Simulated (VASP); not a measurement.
Calculation: optB86b-vdW, VASP's PBE PAW potentials (set 64) (plane waves; VASP).

VASP input:

### POSCAR
```
NaCl
1
    0.0000000000     2.8200000000     2.8200000000
    2.8200000000     0.0000000000     2.8200000000
    2.8200000000     2.8200000000     0.0000000000
Na Cl
1 1
Direct
  0.0000000000   0.0000000000   0.0000000000
  0.5000000000   0.5000000000   0.5000000000
```

INCAR:
```
EDIFFG = -0.01   ! ionic stop
PREC = Accurate
LASPH = .TRUE.   ! aspherical one-centre terms
GGA = MK
ENCUT = 520   ! plane-wave cut-off (eV)
ALGO = Normal
SIGMA = 0.05   ! width (eV)
NELM = 100   ! most electronic steps
SYSTEM = NaCl
NSW = 60
ISMEAR = 0   ! Gaussian
AGGAC = 0.0
PARAM2 = 1.0
LWAVE = .FALSE.
LUSE_VDW = .TRUE.
IBRION = 2   ! conjugate gradients
LREAL = .FALSE.   ! projection in real space or not
PARAM1 = 0.1234
ISIF = 3   ! ions, shape and volume
LCHARG = .FALSE.
EDIFF = 1E-6   ! SCF stop (eV)
```

### KPOINTS
```
Automatic mesh
0
Gamma
7 7 7
0 0 0
```

POTCAR, in this order: Na_pv Cl (PBE.64 set). Program: vasp_std.

Output

### OUTCAR
```
 ion  position               nearest neighbor table
   1  0.000  0.000  0.000-
   2  0.500  0.500  0.500-
  LATTYP: Found a face centered cubic cell.
 ALAT       =     5.6400000000
 Subroutine PRICEL returns:
 Original cell was already a primitive cell.
 Subroutine GETGRP returns: Found 48 space group operations
The static configuration has the point symmetry O_h .
The dynamic configuration has the point symmetry O_h .
 Subroutine INISYM returns: Found 48 space group operations
 Subroutine IBZKPT returns following result:
 Found     20 irreducible k-points:

 Following reciprocal coordinates:
            Coordinates               Weight
  0.000000  0.000000  0.000000      1.000000
  0.142857  0.000000  0.000000      8.000000
  0.285714  0.000000  0.000000      8.000000
  0.428571  0.000000  0.000000      8.000000
  0.142857  0.142857  0.000000      6.000000
  0.285714  0.142857  0.000000     24.000000
  0.428571  0.142857  0.000000     24.000000
 -0.428571  0.142857  0.000000     24.000000
 -0.285714  0.142857  0.000000     24.000000
 -0.142857  0.142857  0.000000     12.000000
  0.285714  0.285714  0.000000      6.000000
  0.428571  0.285714  0.000000     24.000000
 -0.428571  0.285714  0.000000     24.000000
 -0.285714  0.285714  0.000000     12.000000
  0.428571  0.428571  0.000000      6.000000
 -0.428571  0.428571  0.000000     12.000000
  0.428571  0.285714  0.142857     24.000000
 -0.428571  0.285714  0.142857     48.000000
 -0.428571  0.428571  0.142857     24.000000
 -0.285714  0.428571  0.142857     24.000000
   k-points           NKPTS =     20   k-points in BZ     NKDIM =     20   number of bands    NBANDS=     11
   number of dos      NEDOS =    301   number of ions     NIONS =      2
   total plane-waves  NPLWV =  27000
   dimension x,y,z NGX =    30 NGY =   30 NGZ =   30
   dimension x,y,z NGXF=    60 NGYF=   60 NGZF=   60
   ions per type =               1   1
   PREC   = accura    normal or accurate (medium, high low for compatibility)
   ISTART =      0    job   : 0-new  1-cont  2-samecut
   ICHARG =      2    charge: 1-file 2-atom 10-const
   ISPIN  =      1    spin polarized calculation?
   LNONCOLLINEAR =      F non collinear calculations
   LSORBIT =      F    spin-orbit coupling
   INIWAV =      1    electr: 0-lowe 1-rand  2-diag
   ENCUT  =  520.0 eV  38.22 Ry    6.18 a.u.   7.42  7.42  7.42*2*pi/ulx,y,z
   NELM   =    100;   NELMIN=  2; NELMDL= -5     # of ELM steps
   EDIFF  = 0.1E-05   stopping-criterion for ELM
   LREAL  =      F    real-space projection
   NLSPLINE    = F    spline interpolate recip. space projectors
   LMAXMIX     =    2 max onsite mixed and CHGCAR
   VOSKOWN=      0    Vosko Wilk Nusair interpolation
   EDIFFG = -.1E-01   stopping-criterion for IOM
   NSW    =     60    number of steps for IOM
   NBLOCK =      1;   KBLOCK =     60    inner block; outer block
   IBRION =      2    ionic relax: 0-MD 1-quasi-New 2-CG
   NFREE  =      1    steps in history (QN), initial steepest desc. (CG)
   ISIF   =      3    stress and relaxation
   ISYM   =      2    0-nonsym 1-usesym 2-fastsym
   TEIN   =    0.0    initial temperature
   TEBEG  =    0.0;   TEEND  =   0.0 temperature during run
   SMASS  =  -3.00    Nose mass-parameter (am)
   PSTRESS=    0.0 pullay stress
   NELECT =      14.0000    total number of electrons
   EFERMI =   0.00;   METHOD = LEGACY
   ISMEAR =     0;   SIGMA  =   0.05  broadening in eV -4-tet -1-fermi 0-gaus
   IALGO  =     38    algorithm
   LDIAG  =      T    sub-space diagonalisation (order eigenvalues)
   IMIX   =      4    mixing-type and parameters
     AMIX     =   0.40;   BMIX     =  1.00
     AMIX_MAG =   1.60;   BMIX_MAG =  1.00
...
```

OSZICAR:
```
       N       E                     dE             d eps       ncg     rms          rms(c)
DAV:   1     0.101109766369E+03    0.10111E+03   -0.73092E+03   440   0.128E+03
DAV:   2     0.581528404194E+01   -0.95294E+02   -0.89400E+02   490   0.285E+02
DAV:   3    -0.303893191820E+01   -0.88542E+01   -0.87966E+01   539   0.855E+01
DAV:   4    -0.323380401647E+01   -0.19487E+00   -0.19470E+00   497   0.138E+01
DAV:   5    -0.323827432383E+01   -0.44703E-02   -0.44700E-02   608   0.210E+00    0.205E+00
DAV:   6    -0.305893731456E+01    0.17934E+00   -0.37487E-01   508   0.426E+00    0.150E+00
DAV:   7    -0.305024765594E+01    0.86897E-02   -0.84216E-02   557   0.204E+00    0.101E+00
DAV:   8    -0.305586785534E+01   -0.56202E-02   -0.93967E-03   455   0.112E+00    0.244E-01
DAV:   9    -0.305580206765E+01    0.65788E-04   -0.21354E-04   542   0.142E-01    0.125E-01
DAV:  10    -0.305592722089E+01   -0.12515E-03   -0.28276E-04   461   0.145E-01    0.429E-02
DAV:  11    -0.305591977815E+01    0.74427E-05   -0.19848E-05   512   0.424E-02    0.973E-03
DAV:  12    -0.305592012884E+01   -0.35069E-06   -0.20099E-06   470   0.138E-02
   1 F= -.30559201E+01 E0= -.30559201E+01  d E =-.305592E+01
       N       E                     dE             d eps       ncg     rms          rms(c)
DAV:   1    -0.306320904420E+01   -0.72893E-02   -0.14753E-01   494   0.590E+00    0.534E-01
DAV:   2    -0.305772648025E+01    0.54826E-02   -0.92254E-03   494   0.104E+00    0.213E-01
DAV:   3    -0.305678451551E+01    0.94196E-03   -0.21711E-03   500   0.539E-01    0.102E-01
DAV:   4    -0.305668682813E+01    0.97687E-04   -0.61017E-05   596   0.103E-01    0.854E-03
DAV:   5    -0.305668486973E+01    0.19584E-05   -0.65165E-06   470   0.247E-02    0.503E-03
DAV:   6    -0.305668484404E+01    0.25686E-07   -0.37230E-07   232   0.104E-02
   2 F= -.30566848E+01 E0= -.30566848E+01  d E =-.764715E-03
       N       E                     dE             d eps       ncg     rms          rms(c)
DAV:   1    -0.305964947976E+01   -0.29646E-02   -0.62737E-02   494   0.386E+00    0.346E-01
DAV:   2    -0.305732902773E+01    0.23205E-02   -0.38964E-03   494   0.677E-01    0.138E-01
DAV:   3    -0.305692883073E+01    0.40020E-03   -0.92614E-04   500   0.353E-01    0.663E-02
DAV:   4    -0.305688891253E+01    0.39918E-04   -0.26085E-05   593   0.668E-02    0.556E-03
DAV:   5    -0.305688803844E+01    0.87409E-06   -0.28148E-06   428   0.161E-02
   3 F= -.30568880E+01 E0= -.30568880E+01  d E =-.967910E-03
```

**OUTCAR**
```
------------------------ aborting loop because EDIFF is reached ----------------------------------------
  FORCE on cell =-STRESS in cart. coord.  units (eV):
  Direction    XX          YY          ZZ          XY          YZ          ZX
  --------------------------------------------------------------------------------------
  Total       -0.0024660     -0.0024660     -0.0024660      0.0000000      0.0000000     -0.0000000
  in kB       -0.0893565     -0.0893565     -0.0893565      0.0000000      0.0000000     -0.0000000
  external PRESSURE =      -0.0893565 kB  Pullay stress =       0.0000000 kB
  volume of cell :       44.22
      direct lattice vectors                 reciprocal lattice vectors
    -0.000000000  2.806610769  2.806610769    -0.178150816  0.178150816  0.178150816
     2.806610769  0.000000000  2.806610769     0.178150816 -0.178150816  0.178150816
     2.806610769  2.806610769  0.000000000     0.178150816  0.178150816 -0.178150816
  FREE ENERGIE OF THE ION-ELECTRON SYSTEM (eV)
  ---------------------------------------------------
  free  energy   TOTEN  =        -3.0568880384 eV

  energy  without entropy=       -3.0568880384  energy(sigma->0) =       -3.05688804

 reached required accuracy - stopping structural energy minimisation
```
(Selected blocks of OUTCAR.)

CONTCAR:
```
NaCl
   1.00000000000000
    -0.0000000000000000    2.8066107692439499    2.8066107692439499
     2.8066107692439499    0.0000000000000000    2.8066107692439499
     2.8066107692439499    2.8066107692439499    0.0000000000000000
  Na              Cl
     1     1
Direct
     0.0000000000000000    0.0000000000000000    0.0000000000000000
     0.5000000000000000    0.5000000000000000    0.5000000000000000
```

The compound is NaCl in the rock salt structure. This run relaxes it. Symmetry was kept, so distortions that lower it aren't found.
